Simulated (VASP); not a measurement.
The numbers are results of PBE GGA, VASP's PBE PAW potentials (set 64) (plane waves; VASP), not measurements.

A VASP calculation is set up with these files.

### INCAR
```
! general
SYSTEM   =  HfO2
PREC     =  Accurate
ENCUT    =  400
LREAL    =  .False.   ! projection in real space or not
LASPH    =  .True.   ! aspherical one-centre terms

! electronic loop
EDIFF    =  1E-6   ! SCF stop (eV)
NELM     =  100
ALGO     =  Normal   ! blocked Davidson
LMAXMIX  =  6

! smearing
ISMEAR   =  0   ! Gaussian
SIGMA    =  0.01   ! width (eV)

! functional
GGA      =  PE   ! PBE

! ions
ISIF     =  2

! output
LWAVE    =  .False.
LCHARG   =  .False.
```

**POSCAR**
```
HfO2
3.4967170
  0.0000000000   0.7071066947   0.7071066947
  0.7071066947   0.0000000000   0.7071066947
  0.7071066947   0.7071066947   0.0000000000
Hf O
1 2
Cartesian
  0.0000000000   0.0000000000   0.0000000000
  1.0606600420   1.0606600420   1.0606600420
  0.3535533473   0.3535533473   0.3535533473
```

KPOINTS:
```
Automatic mesh
0
Gamma
12 12 12
0 0 0
```

POTCAR, in this order: Hf_pv O (PBE.64 set). Program: vasp_std.

Output

File OSZICAR:
```
       N       E                     dE             d eps       ncg     rms          rms(c)
DAV:   1     0.816106312020E+02    0.81611E+02   -0.11377E+04  2176   0.119E+03
DAV:   2    -0.330169785438E+02   -0.11463E+03   -0.11175E+03  2804   0.291E+02
DAV:   3    -0.356872371224E+02   -0.26703E+01   -0.26690E+01  2776   0.449E+01
DAV:   4    -0.356997957700E+02   -0.12559E-01   -0.12558E-01  2762   0.333E+00
DAV:   5    -0.356999002944E+02   -0.10452E-03   -0.10452E-03  2706   0.265E-01    0.568E+01
DAV:   6    -0.302174811819E+02    0.54824E+01   -0.26943E+01  2405   0.383E+01    0.481E+01
DAV:   7    -0.301454660535E+02    0.72015E-01   -0.66733E-01  2741   0.756E+00    0.301E+01
DAV:   8    -0.301280457426E+02    0.17420E-01   -0.12893E-01  2825   0.387E+00    0.508E+00
DAV:   9    -0.301213436787E+02    0.67021E-02   -0.28915E-02  2685   0.144E+00    0.157E+00
DAV:  10    -0.301213710416E+02   -0.27363E-04   -0.37423E-03  2622   0.495E-01    0.276E-01
DAV:  11    -0.301213488080E+02    0.22234E-04   -0.26224E-04  2559   0.140E-01    0.196E-01
DAV:  12    -0.301213551708E+02   -0.63627E-05   -0.39857E-05  2791   0.485E-02    0.448E-02
DAV:  13    -0.301213560017E+02   -0.83093E-06   -0.18920E-06  2533   0.115E-02
   1 F= -.30121356E+02 E0= -.30121356E+02  d E =-.124446E-80
```

**OUTCAR**
```
------------------------ aborting loop because EDIFF is reached ----------------------------------------
  FORCE on cell =-STRESS in cart. coord.  units (eV):
  Direction    XX          YY          ZZ          XY          YZ          ZX
  --------------------------------------------------------------------------------------
  Total        3.0175975      3.0175975      3.0175975      0.0000000      0.0000000      0.0000000
  in kB      159.9210384    159.9210384    159.9210384      0.0000000      0.0000000      0.0000000
  external PRESSURE =     159.9210384 kB  Pullay stress =       0.0000000 kB
  volume of cell :       30.23
      direct lattice vectors                 reciprocal lattice vectors
     0.000000000  2.472552000  2.472552000    -0.202220216  0.202220216  0.202220216
     2.472552000  0.000000000  2.472552000     0.202220216 -0.202220216  0.202220216
     2.472552000  2.472552000  0.000000000     0.202220216  0.202220216 -0.202220216
 POSITION                                       TOTAL-FORCE (eV/Angst)
 -----------------------------------------------------------------------------------
      0.00000      0.00000      0.00000         0.000000     -0.000000      0.000000
      3.70883      3.70883      3.70883        -0.000000      0.000000      0.000000
      1.23628      1.23628      1.23628         0.000000     -0.000000     -0.000000
 -----------------------------------------------------------------------------------
    total drift:                               -0.000000      0.000000      0.000000
  FREE ENERGIE OF THE ION-ELECTRON SYSTEM (eV)
  ---------------------------------------------------
  free  energy   TOTEN  =       -30.1213560017 eV

  energy  without entropy=      -30.1213560017  energy(sigma->0) =      -30.12135600
```
(Selected blocks of OUTCAR.)

At this cut-off the stress carries a Pulay error, which pulls relaxed volumes low.

The structure is cubic fluorite HfO2 from a computed database, with its cell compressed below the equilibrium volume. The large positive pressure comes from this compression, not from the Pulay error. How the phase stands against others isn't given here.
